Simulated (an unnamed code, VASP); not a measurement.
# Cross-check of CdO between VASP and the unnamed code, part 3 of 3

Aim: how closely do two programs agree when they are given the same cell, functional and k mesh? The cell is taken from a series of runs on this material, whose earlier steps may have relaxed, scaled, displaced or heated it; both programs get it as it stands.

VASP 6.6.1 and the unnamed code.

So far: Comparison; Other set-ups; VASP: zone-centre phonons, LDA, pair 2; the unnamed code: zone-centre phonons, LDA, pair 2; Differences; the unnamed code: zone-centre phonons, LDA, pair 3.

### 10. VASP: zone-centre phonons, LDA, pair 3

Level of this step: LDA; plane waves and PAW (Cd, O) (VASP).

The same cell, functional (in two slightly different forms) and mesh now go to VASP, with its own data sets.

INCAR

```
SYSTEM = CdO
PREC = Accurate
ENCUT = 600
EDIFF = 1E-08
NELM = 120
ISMEAR = 0
SIGMA = 0.01
LREAL = .FALSE.
ALGO = Normal
GGA = PW92
NBANDS = 15
LORBIT = 11
LWAVE = .FALSE.
LCHARG = .FALSE.
ISIF = 2
IBRION = 8
LASPH = .TRUE.
GGA_COMPAT = .FALSE.
EFERMI = MIDGAP
NELMDL = -8
KPAR = 2
```

POSCAR

```
CdO
1.0
    3.5730685027      0.0000000000      0.0000000000
   -1.7865342514      3.0015370501      0.0000000000
    0.0000000000      0.0000000000     23.8000000000
Cd O
1 1
Direct
    0.3297270462      0.6594540923      0.4201680672
    0.6702729539      0.3405459077      0.4201680672
```

KPOINTS

```
Automatic mesh
0
Gamma
9 9 1
0 0 0
```

PAW data sets: Cd and O (LDA family, release 64).

On the command line:

```console
$ mpirun -np 2 vasp_std
```

Numbers of over 12 decimals in the logs are rounded to 6 here.

The log of the run:

```text
[... set-up lines as in an earlier step ...]
 entering main loop
       N       E                     dE             d eps       ncg     rms          rms(c)
DAV:   1     0.155658793041E+03    0.15566E+03   -0.64450E+03   750   0.937E+02
DAV:   2     0.897053081222E+01   -0.14669E+03   -0.13589E+03  1056   0.232E+02
DAV:   3    -0.103452468427E+02   -0.19316E+02   -0.19031E+02   785   0.930E+01
DAV:   4    -0.107236865869E+02   -0.37844E+00   -0.37812E+00   848   0.147E+01
[...]
DAV:  26    -0.833609534395E+01   -0.12284E-06   -0.17960E-09   600   0.197E-04    0.614E-05
DAV:  27    -0.833609537699E+01   -0.33042E-07   -0.69291E-10   599   0.116E-04    0.181E-05
DAV:  28    -0.833609538110E+01   -0.41105E-08   -0.66015E-11   613   0.482E-05
   1 F= -.83360954E+01 E0= -.83360954E+01  d E =0.000000E+00
 Linear response reoptimize wavefunctions to high precision
DAV:   1    -0.833609538647E+01   -0.53672E-08   -0.30892E-11   557   0.464E-05
DAV:   2    -0.833609538647E+01   -0.90949E-11    0.61246E-11   655   0.179E-05
 Linear response DOF=           6
 Linear response progress:
[...]
RMM:  13    -0.353526857249E+00    0.54192E-07    0.62373E-08  1530   0.412E-05    0.628E-06
RMM:  14    -0.353526833839E+00    0.23410E-07    0.26776E-09  1539   0.273E-05    0.316E-06
RMM:  15    -0.353526827373E+00    0.64668E-08    0.18883E-08  1525   0.199E-05    0.230E-06
 first order change of Fermi-energy   0.37543E+00
 force on displaced ion       2 direction 2 :   0.000 -12.687   0.000
 Linear response progress:
  Degree of freedom:   6/  6
       N       E                     dE             d eps       ncg     rms          rms(c)
RMM:   1    -0.390493958697E+00   -0.39049E+00    0.25067E-01  1407   0.352E+00
RMM:   2    -0.382964546485E+00    0.75294E-02   -0.61013E-03  1149   0.561E-01    0.114E-01
RMM:   3    -0.383749136043E+00   -0.78459E-03   -0.65210E-04  1240   0.151E-01    0.601E-02
RMM:   4    -0.384798539535E+00   -0.10494E-02   -0.45747E-04  1254   0.120E-01    0.144E-02
[...]
RMM:  14    -0.384777756587E+00   -0.12252E-06    0.16228E-07  1547   0.162E-04    0.629E-06
RMM:  15    -0.384777689812E+00    0.66775E-07    0.30720E-07  1531   0.724E-05    0.360E-06
RMM:  16    -0.384777690608E+00   -0.79609E-09    0.97461E-08  1510   0.558E-05    0.929E-07
 first order change of Fermi-energy   0.65643E-03
 force on displaced ion       2 direction 3 :  -0.000   0.001  -1.069
 Linear response finished
```

Parts of OUTCAR (step 10):

```text
  Total        2.0836775      1.9909603     -0.0559535     -0.0000000      0.0000000      0.0000000
  in kB       13.0791367     12.4971552     -0.3512175     -0.0000000      0.0000000      0.0000000
  external PRESSURE =       8.4083581 kB  Pullay stress =       0.0000000 kB

 POSITION                                       TOTAL-FORCE (eV/Angst)
 -----------------------------------------------------------------------------------
      0.00000      1.97938     10.00000        -0.000000      0.009890      0.000000
      1.78653      1.02216     10.00000         0.000000     -0.009890      0.000000
 -----------------------------------------------------------------------------------
    total drift:                               -0.000017     -0.000582     -0.000056

[... 1 part as in an earlier step ...]

[... 1 further part left out ...]
```

### 11. Side by side

What differs besides the data sets and the points named for the pairs above, as far as they apply: the data sets hold 26 valence electrons in the unnamed code (on its PAW soft_1 files) and 18 in VASP. Total energies have different zeros and are not compared.

The two programs side by side:

```tsv
quantity	unnamed code	VASP	difference
optical mode 1 (cm⁻¹)	161.4	143.8	+12.21 %
optical mode 2 (cm⁻¹)	466.1	496.3	-6.07 %
optical mode 3 (cm⁻¹)	526.2	556.6	-5.46 %
```

Modes are paired by rising frequency, not by their patterns, so a pair may set unlike modes beside each other; they are those without the splitting of longitudinal modes. Where the cell holds vacuum, a pressure given here is an average over it and none of the material.

### 12. Outcome

```json
{"r.m.s. difference of the optical zone-centre modes, each program's sorted by frequency (zone-centre phonons, LDA, pair 1)": "33 cm⁻¹", "difference in optical mode 1 (zone-centre phonons, LDA, pair 1)": "+34.1 %", "r.m.s. difference of the optical zone-centre modes, each program's sorted by frequency (zone-centre phonons, LDA, pair 2)": "27 cm⁻¹", "difference in optical mode 1 (zone-centre phonons, LDA, pair 2)": "+12.6 %", "r.m.s. difference of the optical zone-centre modes, each program's sorted by frequency (zone-centre phonons, LDA, pair 3)": "27 cm⁻¹", "difference in optical mode 1 (zone-centre phonons, LDA, pair 3)": "+12.2 %"}
```

What this shows: The r.m.s. difference of the optical zone-centre modes, each program's sorted by frequency is 33 cm⁻¹ (zone-centre phonons, LDA, pair 1). The data sets hold unlike numbers of valence electrons (26 in the unnamed code and 18 in VASP), so part of the differences may come from the potentials. Among the rows given in per cent, the largest difference of the zone-centre phonons, LDA, pair 1 pair is in optical mode 1, +34.1 %. Zone-centre phonons, LDA, pair 1, VASP with the data sets Cd_sv_GW and O: the difference in optical mode 1 goes from 34 to 7.0 %; the difference in optical mode 2 to 3 goes from -5.8 to -1.4 %. Among the rows given in per cent, the largest difference of the zone-centre phonons, LDA, pair 2 pair is in optical mode 1, +12.6 %. What causes the difference of the zone-centre phonons, LDA, pair 2 pair stays open here. Among the rows given in per cent, the largest difference of the zone-centre phonons, LDA, pair 3 pair is in optical mode 1, +12.2 %. 2 further pairs of this series are not shown here. Such differences can come from data sets, numerical settings and the points named under the comparisons, not from the functional's error against experiment.

[Lines on the potential files, build, host, timing and source positions are cut from VASP's logs without a mark.]

[Logs are printed without paths, hosts, clocks, repeated set-up lines and the standing remarks that a program may print on its own settings, such as how far it seeks lower states.]

[Hosts, paths, dates, database ids (printed as entryN), source tags and the programs' standing remarks are cut or masked in the printed files.]

[VASP runs that did not converge can be left out without a line of their own.]
